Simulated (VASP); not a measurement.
These are modified Becke-Johnson potential (mBJ), VASP's LDA PAW potentials (set 64) (plane waves; VASP 6.6.1) values and carry that method's errors.

VASP ran on this input.

### KPOINTS
```
Automatic mesh
0
Gamma
4 5 5
0 0 0
```

**INCAR**
```
ALGO = Normal
EDIFF = 1E-6
ENCUT = 400
ISIF = 0
ISMEAR = 0
LASPH = .True.
LCHARG = .False.
LMAXMIX = 4
LMIXTAU = .True.
LORBIT = 11
LREAL = .False.
LWAVE = .False.
METAGGA = MBJ
NELM = 200
PREC = Accurate
SIGMA = 0.05
SYSTEM = Sn
```

File POSCAR:
```
Sn
1
    6.5053224041     0.0000000000     0.0000000000
    0.0000000000     4.7074163631     0.0000000000
    0.0000000000     0.0000000000     4.5478882461
Sn
4
Direct
  0.9968393537   0.0000000000   0.0000000000
  0.2531606463   0.0000000000   0.5000000000
  0.4968393537   0.5000000000   0.5000000000
  0.7531606463   0.5000000000   0.0000000000
```

KPOINTS_OPT:
```
k-points along high-symmetry lines
15
Line-mode
Reciprocal
  0.000000   0.000000   0.000000 ! GAMMA
  0.500000   0.500000   0.000000 ! S

  0.000000   0.000000   0.000000 ! GAMMA
  0.000000   0.000000   0.500000 ! Z

  0.000000   0.000000   0.000000 ! GAMMA
  0.500000   0.000000   0.000000 ! X

  0.000000   0.000000   0.000000 ! GAMMA
  0.000000   0.500000   0.000000 ! Y

  0.000000   0.000000   0.000000 ! GAMMA
  0.500000   0.000000   0.500000 ! U

  0.000000   0.000000   0.000000 ! GAMMA
  0.000000   0.500000   0.500000 ! T

  0.500000   0.500000   0.000000 ! S
  0.500000   0.500000   0.500000 ! R

  0.000000   0.000000   0.500000 ! Z
  0.500000   0.500000   0.500000 ! R
```

POTCAR, in this order: Sn_d (LDA.64 set). Program: vasp_std. Read from the step before: WAVECAR.

What VASP printed:

### OUTCAR
```
 ion  position               nearest neighbor table
   1  0.997  0.000  0.000-   2 2.82   2 2.82   4 2.84   4 2.84
   2  0.253  0.000  0.500-   1 2.82   1 2.82   3 2.84   3 2.84
   3  0.497  0.500  0.500-   4 2.82   4 2.82   2 2.84   2 2.84
   4  0.753  0.500  0.000-   3 2.82   3 2.82   1 2.84   1 2.84
  LATTYP: Found a simple orthorhombic cell.
 ALAT       =     4.5478882461
 B/A-ratio  =     1.0350774048
 C/A-ratio  =     1.4304050698
 Subroutine PRICEL returns following result:
  LATTYP: Found a body centered orthorhombic cell.
 ALAT       =     4.5478882461
 B/A-ratio  =     1.0350774048
 C/A-ratio  =     1.4304050698
 Subroutine GETGRP returns: Found  8 space group operations
The static configuration has the point symmetry C_2v.
 The point group associated with its full space group is D_2h.
The dynamic configuration has the point symmetry C_2v.
 Subroutine INISYM returns: Found  8 space group operations
 Subroutine IBZKPT returns following result:
 Found     27 irreducible k-points:

 Following reciprocal coordinates:
            Coordinates               Weight
  0.000000  0.000000  0.000000      1.000000
  0.250000  0.000000  0.000000      2.000000
  0.500000  0.000000  0.000000      1.000000
  0.000000  0.200000  0.000000      2.000000
  0.250000  0.200000  0.000000      4.000000
  0.500000  0.200000  0.000000      2.000000
  0.000000  0.400000  0.000000      2.000000
  0.250000  0.400000  0.000000      4.000000
  0.500000  0.400000  0.000000      2.000000
  0.000000  0.000000  0.200000      2.000000
  0.250000  0.000000  0.200000      4.000000
  0.500000  0.000000  0.200000      2.000000
  0.000000  0.200000  0.200000      4.000000
  0.250000  0.200000  0.200000      8.000000
  0.500000  0.200000  0.200000      4.000000
  0.000000  0.400000  0.200000      4.000000
  0.250000  0.400000  0.200000      8.000000
  0.500000  0.400000  0.200000      4.000000
  0.000000  0.000000  0.400000      2.000000
  0.250000  0.000000  0.400000      4.000000
  0.500000  0.000000  0.400000      2.000000
  0.000000  0.200000  0.400000      4.000000
  0.250000  0.200000  0.400000      8.000000
  0.500000  0.200000  0.400000      4.000000
  0.000000  0.400000  0.400000      4.000000
  0.250000  0.400000  0.400000      8.000000
  0.500000  0.400000  0.400000      4.000000
   k-points           NKPTS =     27   k-points in BZ     NKDIM =     27   number of bands    NBANDS=     33
   number of dos      NEDOS =    301   number of ions     NIONS =      4
   total plane-waves  NPLWV =  40320
   dimension x,y,z NGX =    42 NGY =   32 NGZ =   30
   dimension x,y,z NGXF=    84 NGYF=   64 NGZF=   60
   ions per type =               4
   PREC   = accura    normal or accurate (medium, high low for compatibility)
   ISTART =      1    job   : 0-new  1-cont  2-samecut
   ICHARG =      0    charge: 1-file 2-atom 10-const
   ISPIN  =      1    spin polarized calculation?
   LNONCOLLINEAR =      F non collinear calculations
   LSORBIT =      F    spin-orbit coupling
   INIWAV =      1    electr: 0-lowe 1-rand  2-diag
   ENCUT  =  400.0 eV  29.40 Ry    5.42 a.u.  10.61  7.68  7.42*2*pi/ulx,y,z
   NELM   =    200;   NELMIN=  2; NELMDL=  0     # of ELM steps
   EDIFF  = 0.1E-05   stopping-criterion for ELM
   LREAL  =      F    real-space projection
   NLSPLINE    = F    spline interpolate recip. space projectors
   LMAXMIX     =    4 max onsite mixed and CHGCAR
   VOSKOWN=      0    Vosko Wilk Nusair interpolation
   EDIFFG = 0.1E-04   stopping-criterion for IOM
   NSW    =      0    number of steps for IOM
   NBLOCK =      1;   KBLOCK =      1    inner block; outer block
   IBRION =     -1    ionic relax: 0-MD 1-quasi-New 2-CG
...
```

### OSZICAR
```
       N       E                     dE             d eps       ncg     rms          rms(c)
DAV:   1    -0.316788410713E+03   -0.31679E+03   -0.33531E+00  2409   0.209E+01    0.175E+00
DAV:   2    -0.317011513485E+03   -0.22310E+00   -0.15729E+00  1784   0.745E+00    0.220E+00
DAV:   3    -0.316879357353E+03    0.13216E+00   -0.95470E-02  2648   0.173E+00    0.211E+00
DAV:   4    -0.315908375042E+03    0.97098E+00   -0.88890E-01  2025   0.755E+00    0.548E-01
DAV:   5    -0.315917665935E+03   -0.92909E-02   -0.64525E-01  1975   0.637E+00    0.509E-01
DAV:   6    -0.315574443994E+03    0.34322E+00   -0.15192E-01  1796   0.338E+00    0.328E-01
DAV:   7    -0.315601369387E+03   -0.26925E-01   -0.57816E-03  1797   0.647E-01    0.246E-01
DAV:   8    -0.315593445914E+03    0.79235E-02   -0.25056E-04  3007   0.835E-02    0.240E-01
DAV:   9    -0.315598699730E+03   -0.52538E-02   -0.10509E-04  2168   0.122E-01    0.222E-01
DAV:  10    -0.315546585079E+03    0.52115E-01   -0.66352E-03  2144   0.811E-01    0.109E-01
DAV:  11    -0.315567124103E+03   -0.20539E-01   -0.20288E-03  1788   0.281E-01    0.748E-02
DAV:  12    -0.315556346931E+03    0.10777E-01   -0.16244E-04  2388   0.104E-01    0.893E-02
DAV:  13    -0.315547523793E+03    0.88231E-02   -0.39455E-04  1847   0.109E-01    0.450E-02
DAV:  14    -0.315559509797E+03   -0.11986E-01   -0.62870E-04  1850   0.235E-01    0.273E-02
DAV:  15    -0.315563871802E+03   -0.43620E-02   -0.41707E-05  1971   0.781E-02    0.165E-02
DAV:  16    -0.315563381793E+03    0.49001E-03   -0.10016E-05  1499   0.263E-02    0.140E-02
DAV:  17    -0.315568448235E+03   -0.50664E-02   -0.23518E-06  1459   0.107E-02    0.159E-02
DAV:  18    -0.315568084493E+03    0.36374E-03   -0.61289E-05  1846   0.580E-02    0.278E-03
DAV:  19    -0.315569784899E+03   -0.17004E-02   -0.15157E-05  1740   0.180E-02    0.548E-03
DAV:  20    -0.315570511819E+03   -0.72692E-03   -0.76255E-07  1183   0.517E-03    0.507E-03
DAV:  21    -0.315570646351E+03   -0.13453E-03   -0.69093E-08   918   0.232E-03    0.484E-03
DAV:  22    -0.315569857006E+03    0.78934E-03   -0.10994E-07   901   0.238E-03    0.298E-03
DAV:  23    -0.315569116782E+03    0.74022E-03   -0.48020E-07   903   0.384E-03    0.101E-03
DAV:  24    -0.315569080766E+03    0.36016E-04   -0.11735E-07   903   0.197E-03    0.932E-04
DAV:  25    -0.315569028470E+03    0.52295E-04   -0.31818E-08   903   0.992E-04    0.811E-04
DAV:  26    -0.315568997387E+03    0.31083E-04   -0.18344E-08   903   0.865E-04    0.648E-04
DAV:  27    -0.315568757835E+03    0.23955E-03   -0.35907E-08   900   0.118E-03    0.199E-04
DAV:  28    -0.315568737855E+03    0.19980E-04   -0.80848E-09   900   0.565E-04    0.207E-04
DAV:  29    -0.315568704315E+03    0.33540E-04   -0.36010E-09   900   0.501E-04    0.124E-04
DAV:  30    -0.315568658595E+03    0.45720E-04   -0.16560E-09   900   0.392E-04    0.452E-05
DAV:  31    -0.315568663769E+03   -0.51739E-05   -0.87738E-10   900   0.184E-04    0.520E-05
DAV:  32    -0.315568645168E+03    0.18601E-04   -0.41316E-10   900   0.119E-04    0.324E-05
DAV:  33    -0.315568641935E+03    0.32333E-05   -0.23087E-10   900   0.831E-05    0.336E-05
DAV:  34    -0.315568645918E+03   -0.39828E-05   -0.16510E-10   900   0.735E-05    0.440E-05
DAV:  35    -0.315568629434E+03    0.16484E-04   -0.13270E-10   900   0.129E-04    0.181E-05
DAV:  36    -0.315568624968E+03    0.44662E-05   -0.73919E-11   900   0.773E-05    0.914E-06
DAV:  37    -0.315568623694E+03    0.12742E-05   -0.26551E-11   900   0.313E-05    0.695E-06
DAV:  38    -0.315568621046E+03    0.26475E-05   -0.13426E-11   900   0.210E-05    0.472E-06
DAV:  39    -0.315568619557E+03    0.14895E-05   -0.49580E-12   900   0.186E-05    0.310E-06
DAV:  40    -0.315568617090E+03    0.24667E-05   -0.58502E-12   900   0.122E-05    0.268E-06
DAV:  41    -0.315568615968E+03    0.11218E-05   -0.29165E-12   900   0.835E-06    0.422E-06
DAV:  42    -0.315568615644E+03    0.32431E-06   -0.22866E-12   900   0.944E-06
   1 F= -.31556862E+03 E0= -.31556854E+03  d E =-.141862E-03
       N       E                     dE             ncg
       N       E                     dE             ncg
       N       E                     dE             ncg
       N       E                     dE             ncg
       N       E                     dE             ncg
```

File OUTCAR:
```
------------------------ aborting loop because EDIFF is reached ----------------------------------------
  volume of cell :      139.27
      direct lattice vectors                 reciprocal lattice vectors
     6.505322404  0.000000000  0.000000000     0.153720283  0.000000000  0.000000000
     0.000000000  4.707416363  0.000000000     0.000000000  0.212430752  0.000000000
     0.000000000  0.000000000  4.547888246     0.000000000  0.000000000  0.219882272
 POSITION                                       TOTAL-FORCE (eV/Angst)
 -----------------------------------------------------------------------------------
      6.48476      0.00000      0.00000         0.139590      0.000000     -0.000000
      1.64689      0.00000      2.27394        -0.139590     -0.000000      0.000000
      3.23210      2.35371      2.27394         0.139590      0.000000     -0.000000
      4.89955      2.35371      0.00000        -0.139590     -0.000000      0.000000
 -----------------------------------------------------------------------------------
    total drift:                                0.000000      0.000000      0.000000
  FREE ENERGIE OF THE ION-ELECTRON SYSTEM (eV)
  ---------------------------------------------------
  free  energy   TOTEN  =      -315.5686156438 eV

  energy  without entropy=     -315.5684737816  energy(sigma->0) =     -315.56854471

     CMBJ =    1.0000

     CMBJA=   -0.0120

     CMBJB=    1.0230

     CMBJE=    0.5000

    CMBJ =    1.1954

 total charge

# of ion       s       p       d       tot
------------------------------------------
    1        1.048   1.238   9.960  12.245
    2        1.048   1.238   9.960  12.245
    3        1.048   1.238   9.960  12.245
    4        1.048   1.238   9.960  12.245
--------------------------------------------------
tot          4.192   4.950  39.838  48.980
```
(Selected blocks of OUTCAR.)

**OUTCAR**
```
 val. band max:        5.5363470607   @ k =   0.0000   0.0000   0.0000

 cond. band min:       5.6538474601   @ k =   0.0000   0.0000   0.0000


 Fermi energy:         5.5950980006

 k-point     1 :       0.0000    0.0000    0.0000
  band No.  band energies     occupation
      1     -16.8074      2.00000
      2     -16.7821      2.00000
      3     -16.7665      2.00000
      4     -16.7475      2.00000
      5     -16.7297      2.00000
      6     -16.6634      2.00000
      7     -16.6594      2.00000
      8     -16.6576      2.00000
      9     -16.6482      2.00000
     10     -16.5144      2.00000
     11     -16.5129      2.00000
     12     -16.4688      2.00000
     13     -16.4449      2.00000
     14     -16.4253      2.00000
     15     -16.4023      2.00000
     16     -16.3948      2.00000
     17     -16.3809      2.00000
     18     -16.3728      2.00000
     19     -16.3513      2.00000
     20     -16.3342      2.00000
     21      -4.8933      2.00000
     22      -1.8917      2.00000
     23      -1.8007      2.00000
     24       2.9198      2.00000
     25       3.2525      2.00000
     26       5.1016      2.00000
     27       5.3498      2.00000
     28       5.5363      1.90343
     29       5.6538      0.09658
     30       6.3994      0.00000
     31       6.8643      0.00000
     32       7.6614      0.00000
     33       7.7635      0.00000

 k-point     2 :       0.2500    0.0000    0.0000
  band No.  band energies     occupation
      1     -16.8019      2.00000
      2     -16.7755      2.00000
      3     -16.7731      2.00000
      4     -16.7483      2.00000
      5     -16.7387      2.00000
      6     -16.7068      2.00000
      7     -16.6465      2.00000
      8     -16.6409      2.00000
      9     -16.5859      2.00000
     10     -16.5684      2.00000
     11     -16.5223      2.00000
     12     -16.4594      2.00000
     13     -16.4436      2.00000
     14     -16.4131      2.00000
     15     -16.4022      2.00000
...
```

mBJ is a potential without an energy functional, so only the levels count. Unless said otherwise, spin-orbit coupling is left out, though it shifts the bands of the heavy elements here.

The compound is Sn in the diamond structure, grey tin, stable below 13 °C. This cell is strained to an orthorhombic shape: its axes stand at a/c = 1.430 and b/c = 1.035, against √2 and 1 in the unstrained crystal. The band edges printed above are those of the k-mesh alone; with the k-points along the lines counted too, there is no gap.
